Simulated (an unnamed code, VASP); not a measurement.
# Cs3Tl in two plane-wave programs, part 2 of 2

One calculation is typed for both programs; each brings its own data sets. How far apart do they land? The cell is taken from a series of runs on this material, whose earlier steps may have relaxed, scaled, displaced or heated it; both programs get it as it stands.

VASP 6.6.1 and the unnamed code.

So far: Starting point; VASP: relaxation of cell and atoms, PBE.

### 3. The unnamed code: relaxation of cell and atoms, PBE

Level of this step: the unnamed code beside VASP: Kohn-Sham DFT, plane waves, PBE (unnamed code).

The unnamed code runs on its PAW soft_1 files.

The same cell, functional, mesh and smearing now go to the unnamed code, which takes its cutoff from its data sets.

Contents of input.yaml:

```yaml
crystal:
  lattice:
    - [6.99, 0.0, 0.0]
    - [0.0, 6.99, 0.0]
    - [0.0, 0.0, 6.99]
  atoms:
    - { symbol: Tl, position: [0.0, 0.0, 0.0] }
    - { symbol: Cs, position: [0.5, 0.5, 0.0] }
    - { symbol: Cs, position: [0.5, 0.0, 0.5] }
    - { symbol: Cs, position: [0.0, 0.5, 0.5] }
kpoints:
  mp_grid: { grid: [4, 4, 4] }
scf:
  occupations: { method: fermi_dirac, width: 0.05 }
hamiltonian:
  xc: pbe
  pseudopotentials: { kind: paw, paw: { folder: soft_1 } }
relax:
  f_tol: 0.015
  max_steps: 70
  cell: {}
output:
  forces: true
  stress: true
```

Started as:

```sh
$ dft run input.yaml --threads 4 --pin off --max-ram 10240MiB --backend cpu --events-out ev --progress --plain --runs-dir out
```

Numbers of over 12 decimals in the logs are rounded to 6 here.

The log of the run:

```text
Engine: dft, aarch64-unknown-linux-gnu
Pseudopotentials: kind: paw
Pseudopotential: Tl, paw, valence charge 13, recommended cutoff 420 eV (normal), soft_1/Tl.paw
Pseudopotential: Cs, paw, valence charge 9, recommended cutoff 420 eV (normal), soft_1/Cs.paw
Functional definition: PBE
  parameter kappa = 0.804
  parameter beta = 0.066725
  exchange = pbe_x(kappa = kappa, mu = beta*pi^2/3)
  correlation = pbe_c(beta = beta)
Crystal: 4 atoms, lattice volume = 341.532 Å³
Basis set: ecut = 420 eV, 6667 PW (Γ), exchange–correlation on 96×96×96 points (8 copies of the dense FFT grid, shifted against one another)
Bands: 24, of which v1, the nominal top of the filled ones, is band 20 counted from 1 (19 counted from 0)
Symmetry: 48 space group operations
Space group: Pm-3m (ITA 221), of the structure as read, at distance tolerance 7.0e-5 Å
k-points: 10 of 64
Non-local potential: Tl, projectors of the file, l = 0: 2, l = 1: 2, l = 2: 2, l = 3: 1
Non-local potential: Cs, projectors of the file, l = 0: 3, l = 1: 2, l = 2: 2, l = 3: 2
PAW form: soft (Blöchl's): semilocal exchange-correlation on the pseudo side does not see the compensation charge
PAW one-centre angular grid: Tl, 590 points (default); XC on 64 Gauss nodes
PAW one-centre angular grid: Cs, 194 points (default); XC on 64 Gauss nodes
Initial density: superposition of atomic densities (chi_scale 0.1, normalization cell, long waves kept (reshape's long-wave potential 0.01 eV rms))
Initial wavefunctions: pseudopotential atomic-orbital guess
Functional: x = pbe(κ = 0.804, μ = 0.219515), c = pbe(β = 0.066725)
SCF iter   1: F=—  HF=-28459.696780 eV  |F-HF|=—  |Δ(HF+E_count)|=         —  Δρ=1.74e-2  dr2=3.48e0  ethr=3.10e-3  ⟨swp⟩=9.3  Hψ=2863  notcnv=0
automatic band count: the SCF goes on with 28 bands, as 24 were too few: the levels above may hold too much charge
preconditioner: auto → Kerker (q_TF=auto, 1.908 Å⁻¹)  [metal: Δε(μ)=0.011 eV  Ē_g=9.995 eV  σ=0.050 eV  W_gap=0.06  n_scr=32 (ndim 8)  ℏωp=11.7 eV  f_vac=0.000  D(μ)=5.27/eV (n_scr^D=26)]
SCF iter   2: F=—  HF=-28458.901740 eV  |F-HF|=—  |Δ(HF+E_count)|=   7.95e-1  Δρ=7.85e-3  dr2=9.56e-1  ethr=3.10e-3  ⟨swp⟩=2.7  Hψ=515  notcnv=0
SCF iter   3: F=—  HF=-28458.653878 eV  |F-HF|=—  |Δ(HF+E_count)|=   2.48e-1  Δρ=1.80e-3  dr2=3.99e-2  ethr=2.39e-3  ⟨swp⟩=2.7  Hψ=405  notcnv=0
SCF iter   4: F=—  HF=-28458.648815 eV  |F-HF|=—  |Δ(HF+E_count)|=   5.06e-3  Δρ=8.01e-4  dr2=1.42e-2  ethr=9.99e-5  ⟨swp⟩=2.4  Hψ=585  notcnv=0  defer=1
SCF iter   5: F=—  HF=-28458.647535 eV  |F-HF|=—  |Δ(HF+E_count)|=   1.28e-3  Δρ=3.52e-4  dr2=2.35e-3  ethr=3.54e-5  ⟨swp⟩=1.2  Hψ=278  notcnv=0  defer=1
SCF iter   6: F=—  HF=-28458.647147 eV  |F-HF|=—  |Δ(HF+E_count)|=   3.88e-4  Δρ=9.45e-5  dr2=9.88e-5  ethr=5.87e-6  ⟨swp⟩=3.0  Hψ=462  notcnv=0  defer=1
SCF iter   7: F=—  HF=-28458.647273 eV  |F-HF|=—  |Δ(HF+E_count)|=   1.26e-4  Δρ=2.53e-5  dr2=3.84e-6  ethr=2.47e-7  ⟨swp⟩=2.0  Hψ=450  notcnv=0  defer=4
SCF iter   8: F=—  HF=-28458.647275 eV  |F-HF|=—  |Δ(HF+E_count)|=   1.84e-6  Δρ=1.23e-5  dr2=9.65e-7  ethr=9.61e-9  ⟨swp⟩=3.0  Hψ=517  notcnv=0  defer=4
SCF iter   9: F=-28458.647275 eV  HF=-28458.647275 eV  |F-HF|=3.19e-8  |Δ(HF+E_count)|=   2.84e-7  Δρ=2.39e-6  dr2=7.80e-8  ethr=2.50e-10  ⟨swp⟩=3.0  Hψ=1088  notcnv=0
SCF 1 converged in 9 iterations: F = -28458.647275 eV  dr2 = 7.80e-8
  greatest PAW one-centre occupation: 0.963 electrons in one spin orbital (limit 2), on the Tl atom at site 0 (counted from 0), in its partial waves of l = 2
relax step   1: F+E_penalty+E_count = -28458.64727519 eV  Δ(F+E_penalty+E_count) = +0.000e0 eV  max|allowed force component| = 6.041e-29 eV/Å  Δτ_max = 0.0000 Å  P = -0.331 GPa  Ω = 341.532 Å³  (9 SCF iters, dr2 threshold 1.00e-7 eV, accepted)
[...]
relax step   2: F+E_penalty+E_count = -28458.65576429 eV  Δ(F+E_penalty+E_count) = -8.489e-3 eV  max|allowed force component| = 4.289e-30 eV/Å  Δτ_max = 0.0000 Å  P = -0.310 GPa  Ω = 337.303 Å³  energy of the carried Pulay correction = +3.506e-5 eV  (5 SCF iters, dr2 threshold 2.73e-7 eV, accepted)
[...]
relax step   3: F+E_penalty+E_count = -28458.70132412 eV  Δ(F+E_penalty+E_count) = -4.556e-2 eV  max|allowed force component| = 5.506e-31 eV/Å  Δτ_max = 0.0000 Å  P = +0.045 GPa  Ω = 290.152 Å³  energy of the carried Pulay correction = +4.578e-4 eV  (6 SCF iters, dr2 threshold 2.40e-7 eV, accepted)
[...]
relax step   4: F+E_penalty+E_count = -28458.70185786 eV  Δ(F+E_penalty+E_count) = -5.337e-4 eV  max|allowed force component| = 8.250e-30 eV/Å  Δτ_max = 0.0000 Å  P = -0.008 GPa  Ω = 295.347 Å³  energy of the carried Pulay correction = +4.081e-4 eV  (8 SCF iters, accepted)
[...]
relax step   5: F+E_penalty+E_count = -28458.70150001 eV  Δ(F+E_penalty+E_count) = +3.579e-4 eV  max|allowed force component| = 2.722e-29 eV/Å  Δτ_max = 0.0000 Å  P = -0.008 GPa  Ω = 295.347 Å³  stress off target by 8.43e-3 GPa  SCF on the basis re-selected at this cell (its energy is not comparable with the rows above)  (6 SCF iters)
basis re-selected at this cell: Δ(F+E_penalty+E_count) = +3.579e-4 eV, ΔP = -0.001 GPa vs the last step (what re-selecting the basis moved, of the pressure what is left beyond the Pulay correction that the steps carried, after the strain that the cell walked since its last selection, with what the two solves' SCF thresholds leave and, on support functions, any second-order correction that the steps lacked; it is no measure of the basis error at this ecutwfc). The dense FFT grid was sized anew with the basis: this SCF ran on 45×45×45 points, the steps before it on 48×48×48, so part of this shift can come from that change (see relax.cell in the input reference). [rest of the remark cut]
SCF converged after 6 iterations
Free energy (F): -28458.701500 eV
Harris-Foulkes:  -28458.701500 eV  (|F-HF|=1.09e-11)
Internal energy: -28458.662534 eV  (E = F + TS)
E sigma→0 (E₀):  -28458.682017 eV
Entropy (-TS):   -0.038966 eV (-9.742 meV/atom)
Fermi energy:    4.012974 eV
--- Per-component energies (eV) ---
  E_band       = -301.108428
  E_kinetic    = 694.198661
  E_local      = -2287.769426  (includes V_loc(G=0)·N_el)
  E_nonlocal   = 383.286111
  E_hartree    = 850.866692
  E_xc         = -721.050714
  E_vxc        = -531.286425  (∫ρ·V_xc dr)
  E_paw        = -25366.210765  (= ΣΔE_a)
  E_vpaw       = -261.270685  (= ΣTr[D̂ρ^β])
  E_aug_tail   = -0.000052  (compensation charges beyond the density's cutoff)
  E_ewald      = -2011.983041
  E_smearing   = -0.038966  (= −TS)
  E_closure    = -0.000000  (closes the sum)
  Σ components = -28458.701500   (vs F -28458.701500, Δ=0.00e0)
--- Forces (eV/Å), atoms counted from 1 ---
  atom   1  Tl    -0.00000000    -0.00000000     0.00000000
  atom   2  Cs     0.00000000     0.00000000     0.00000000
  atom   3  Cs     0.00000000    -0.00000000     0.00000000
  atom   4  Cs     0.00000000    -0.00000000    -0.00000000
  max |Σ_I F_I| component: 2.72e-29 eV/Å
--- Stress (GPa, compression-positive) ---
       -0.008428      -0.000000       0.000000
       -0.000000      -0.008428       0.000000
        0.000000       0.000000      -0.008428
  P = ⅓ Tr σ = -0.0084 GPa (-0.084 kbar)
--- Relaxed structure (4 steps of the walk, 4 accepted, 1 SCFs on fresh bases) ---
  F+E_penalty+E_count = -28458.70150001 eV   max|allowed force component| = 2.722e-29 eV/Å   (the final SCF, on the basis selected at the relaxed cell)
  cell:  # Å, volume = 295.3474 Å³
    - [6.659542, 0, 0]
    - [0, 6.659542, 0]
    - [0, 0, 6.659542]
  atoms:
    - { symbol: Tl, position: [0, 0, 0] }
    - { symbol: Cs, position: [0.500000, 0.500000, 0] }
    - { symbol: Cs, position: [0.500000, 0, 0.500000] }
    - { symbol: Cs, position: [0, 0.500000, 0.500000] }
```

Run time: 7.5 s. Hardware: 4 threads of Arm Neoverse V1, shared host; peak memory 0.66 GiB.

### 4. Differences

Known differences besides the potentials themselves: the cutoff is 420 eV in the unnamed code and 600 eV in VASP; the unnamed code adds a Pulay correction to the stress that steers its cell, VASP none. Total energies have different zeros and are not compared.

Both answers:

```tsv
quantity	unnamed code	VASP	difference
volume (Å³)	295.35	295.96	-0.21 %
edge a after relaxation, in the typed setting (Å)	6.660	6.664	-0.07 %
```

### 5. What came out

- difference in volume (relaxation of cell and atoms, PBE): -0.21 %

The difference in volume is -0.21 % (relaxation of cell and atoms, PBE), within the 1.2 % picked in this series as the mark of a large difference, as far as the stopping tolerances let one tell. Such differences can come from data sets, numerical settings and the points named under the comparisons, not from the functional's error against experiment.

[Lines on the potential files, build, host, timing and source positions are cut from VASP's logs without a mark.]

[Logs are printed without paths, hosts, clocks, repeated set-up lines and the standing remarks that a program may print on its own settings, such as how far it seeks lower states.]

[Hosts, paths, dates, database ids (printed as entryN), source tags and the programs' standing remarks are cut or masked in the printed files.]

[VASP runs that did not converge can be left out without a line of their own.]
